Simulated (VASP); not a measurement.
All values below come from PBEsol GGA, VASP's PBE PAW potentials (set 64) (plane waves; VASP).

Input for VASP

File KPOINTS:
```
Automatic mesh
0
gamma
6 6 4
```

INCAR:
```
ALGO = Normal
EDIFF = 1E-6
EDIFFG = -0.01
ENCUT = 500
GGA = PS
IBRION = 2
ISIF = 3
ISMEAR = 0
LASPH = .TRUE.
LATTICE_CONSTRAINTS = .FALSE. .FALSE. .TRUE.
LCHARG = .FALSE.
LMAXMIX = 4
LREAL = .FALSE.
LWAVE = .FALSE.
NELM = 100
NSW = 30
PREC = Accurate
SIGMA = 0.05
SYSTEM = ZnSe
```

POSCAR:
```
ZnSe
1.0
  3.9077075460   0.0000000000   0.0000000000
  0.0000000000   3.9077075460   0.0000000000
  0.0000000000   0.0000000000   5.7132269131
Zn Se
2 2
Cartesian
  0.0000000000   3.9077075460   0.0000000000
  1.9538537730   1.9538537730   2.8566134565
  1.9538537730   0.0000000000   1.4283067283
  0.0000000000   1.9538537730   4.2849201848
```

POTCAR, in this order: Zn Se (PBE.64 set). Program: vasp_std.

The resulting files:

### OUTCAR
```
 ion  position               nearest neighbor table
   1  0.000  0.000  0.000-   3 2.42   4 2.42   4 2.42   3 2.42
   2  0.500  0.500  0.500-   3 2.42   4 2.42   3 2.42   4 2.42
   3  0.500  0.000  0.250-   1 2.42   2 2.42   2 2.42   1 2.42
   4  0.000  0.500  0.750-   1 2.42   2 2.42   1 2.42   2 2.42
  LATTYP: Found a simple tetragonal cell.
 ALAT       =     3.9077075460
 C/A-ratio  =     1.4620405560
 Subroutine PRICEL returns following result:
  LATTYP: Found a body centered tetragonal cell.
 ALAT       =     3.9077075460
 C/A-ratio  =     1.4620405560
 Subroutine GETGRP returns: Found  8 space group operations
The static configuration has the point symmetry D_2d.
The dynamic configuration has the point symmetry D_2d.
 Subroutine INISYM returns: Found  8 space group operations
 Subroutine IBZKPT returns following result:
 Found     30 irreducible k-points:

 Following reciprocal coordinates:
            Coordinates               Weight
  0.000000  0.000000  0.000000      1.000000
  0.166667  0.000000  0.000000      4.000000
  0.333333  0.000000  0.000000      4.000000
  0.500000  0.000000  0.000000      2.000000
...
```

OSZICAR:
```
       N       E                     dE             d eps       ncg     rms          rms(c)
DAV:   1     0.221028603446E+03    0.22103E+03   -0.17154E+04  1320   0.185E+03
DAV:   2     0.504808357629E+01   -0.21598E+03   -0.21098E+03  1410   0.359E+02
DAV:   3    -0.137888499229E+02   -0.18837E+02   -0.18777E+02  1548   0.108E+02
DAV:   4    -0.141333742615E+02   -0.34452E+00   -0.34426E+00  1482   0.149E+01
DAV:   5    -0.141362591585E+02   -0.28849E-02   -0.28845E-02  1520   0.132E+00    0.748E+00
DAV:   6    -0.135316753990E+02    0.60458E+00   -0.17945E+00  1636   0.403E+01    0.567E+00
DAV:   7    -0.135263317402E+02    0.53437E-02   -0.10794E+00  1368   0.660E+00    0.227E+00
DAV:   8    -0.135207520960E+02    0.55796E-02   -0.27142E-02  1714   0.267E+00    0.707E-01
DAV:   9    -0.135198115305E+02    0.94057E-03   -0.81584E-03  1636   0.176E+00    0.110E-01
DAV:  10    -0.135198179895E+02   -0.64590E-05   -0.64902E-04  1558   0.368E-01    0.667E-02
DAV:  11    -0.135198879490E+02   -0.69959E-04   -0.24810E-04  1710   0.184E-01    0.155E-02
DAV:  12    -0.135198834984E+02    0.44506E-05   -0.87410E-05  1794   0.177E-01    0.510E-03
DAV:  13    -0.135198847459E+02   -0.12475E-05   -0.92887E-06  1422   0.296E-02    0.301E-03
DAV:  14    -0.135198844163E+02    0.32953E-06   -0.94648E-07   926   0.141E-02
   1 F= -.13519884E+02 E0= -.13519884E+02  d E =-.135199E+02
       N       E                     dE             d eps       ncg     rms          rms(c)
DAV:   1    -0.135437842750E+02   -0.23900E-01   -0.40742E-01  1536   0.969E+00    0.110E+00
DAV:   2    -0.135265523694E+02    0.17232E-01   -0.84658E-02  1506   0.605E+00    0.475E-01
DAV:   3    -0.135235403740E+02    0.30120E-02   -0.38295E-03  1504   0.619E-01    0.236E-01
DAV:   4    -0.135226006284E+02    0.93975E-03   -0.81913E-04  1528   0.325E-01    0.575E-02
DAV:   5    -0.135225797846E+02    0.20844E-04   -0.29723E-04  1734   0.245E-01    0.120E-02
DAV:   6    -0.135225850600E+02   -0.52755E-05   -0.81333E-05  1434   0.120E-01    0.928E-03
DAV:   7    -0.135225856127E+02   -0.55267E-06   -0.95710E-06  1718   0.431E-02
   2 F= -.13522586E+02 E0= -.13522586E+02  d E =-.270120E-02
       N       E                     dE             d eps       ncg     rms          rms(c)
DAV:   1    -0.135234027699E+02   -0.81771E-03   -0.12099E-02  1542   0.166E+00    0.187E-01
DAV:   2    -0.135229000499E+02    0.50272E-03   -0.24968E-03  1518   0.106E+00    0.813E-02
DAV:   3    -0.135228110758E+02    0.88974E-04   -0.11182E-04  1484   0.110E-01    0.403E-02
DAV:   4    -0.135227827399E+02    0.28336E-04   -0.25639E-05  1486   0.555E-02    0.990E-03
DAV:   5    -0.135227821751E+02    0.56473E-06   -0.90047E-06  1638   0.451E-02
   3 F= -.13522782E+02 E0= -.13522782E+02  d E =-.289776E-02
       N       E                     dE             d eps       ncg     rms          rms(c)
DAV:   1    -0.135254283945E+02   -0.26457E-02   -0.47675E-02  1542   0.329E+00    0.375E-01
DAV:   2    -0.135234088457E+02    0.20195E-02   -0.99615E-03  1506   0.211E+00    0.162E-01
DAV:   3    -0.135230563419E+02    0.35250E-03   -0.45062E-04  1502   0.218E-01    0.803E-02
DAV:   4    -0.135229461556E+02    0.11019E-03   -0.99866E-05  1516   0.111E-01    0.200E-02
DAV:   5    -0.135229436880E+02    0.24676E-05   -0.35560E-05  1696   0.876E-02    0.426E-03
DAV:   6    -0.135229443456E+02   -0.65764E-06   -0.97056E-06  1248   0.410E-02
   4 F= -.13522944E+02 E0= -.13522944E+02  d E =-.305993E-02
```

### OUTCAR
```
------------------------ aborting loop because EDIFF is reached ----------------------------------------
  FORCE on cell =-STRESS in cart. coord.  units (eV):
  Direction    XX          YY          ZZ          XY          YZ          ZX
  --------------------------------------------------------------------------------------
  Total        0.9900119      0.9900119      0.0189609      0.0000000      0.0000000     -0.0000000
  in kB       17.9923143     17.9923143      0.3445926      0.0000000      0.0000000     -0.0000000
  external PRESSURE =      12.1097404 kB  Pullay stress =       0.0000000 kB
  volume of cell :       88.16
      direct lattice vectors                 reciprocal lattice vectors
     3.907707546  0.000000000  0.000000000     0.255904514  0.000000000  0.000000000
     0.000000000  3.907707546  0.000000000     0.000000000  0.255904514  0.000000000
     0.000000000  0.000000000  5.773243186     0.000000000  0.000000000  0.173212866
  FREE ENERGIE OF THE ION-ELECTRON SYSTEM (eV)
  ---------------------------------------------------
  free  energy   TOTEN  =       -13.5229443456 eV

  energy  without entropy=      -13.5229443456  energy(sigma->0) =      -13.52294435

 reached required accuracy - stopping structural energy minimisation
```
(Selected blocks of OUTCAR.)

### CONTCAR
```
ZnSe
   1.00000000000000
     3.9077075460000001    0.0000000000000000    0.0000000000000000
     0.0000000000000000    3.9077075460000001    0.0000000000000000
     0.0000000000000000    0.0000000000000000    5.7732431856716815
  Zn              Se
     2     2
Direct
     0.0000000000000000    1.0000000000000000    1.0000000000000000
     0.5000000000000000    0.5000000000000000    0.5000000000000000
     0.5000000000000000    0.0000000000000000    0.2500000000000000
     0.0000000000000000    0.5000000000000000    0.7500000000000000
```

**OUTCAR**
```
 val. band max:        1.8266632369   @ k =   0.0000   0.0000   0.0000

 cond. band min:       3.0578796612   @ k =   0.0000   0.0000   0.0000


 Fermi energy:         2.0634599750

 k-point     1 :       0.0000    0.0000    0.0000
  band No.  band energies     occupation
      1     -11.7256      2.00000
      2     -10.6301      2.00000
      3      -4.9248      2.00000
      4      -4.9079      2.00000
      5      -4.9033      2.00000
      6      -4.9033      2.00000
      7      -4.6320      2.00000
      8      -4.6320      2.00000
      9      -4.5171      2.00000
     10      -4.5065      2.00000
     11      -4.4620      2.00000
     12      -4.3608      2.00000
     13      -3.3291      2.00000
     14      -0.3899      2.00000
     15      -0.3899      2.00000
     16       1.6451      2.00000
     17       1.8267      2.00000
     18       1.8267      2.00000
     19       3.0579      0.00000
     20       4.6787      0.00000
     21       5.4103      0.00000
     22       7.4958      0.00000

 k-point     2 :       0.1667    0.0000    0.0000
  band No.  band energies     occupation
      1     -11.5947      2.00000
      2     -10.6225      2.00000
      3      -4.9117      2.00000
      4      -4.8921      2.00000
      5      -4.8852      2.00000
      6      -4.8612      2.00000
      7      -4.6530      2.00000
      8      -4.6173      2.00000
      9      -4.5144      2.00000
     10      -4.5116      2.00000
     11      -4.4774      2.00000
     12      -4.2883      2.00000
     13      -3.2915      2.00000
     14      -1.1071      2.00000
     15      -0.1973      2.00000
     16       0.3414      2.00000
     17       1.2156      2.00000
     18       1.7530      2.00000
     19       4.2667      0.00000
     20       5.1500      0.00000
     21       6.5133      0.00000
     22       7.1434      0.00000

 k-point     3 :       0.3333    0.0000    0.0000
  band No.  band energies     occupation
      1     -11.2595      2.00000
...
```

The compound is ZnSe in the zinc blende structure. This cell is a film held at an in-plane strain of -2 % and -2 %. Symmetry was kept, so distortions that lower it aren't found.
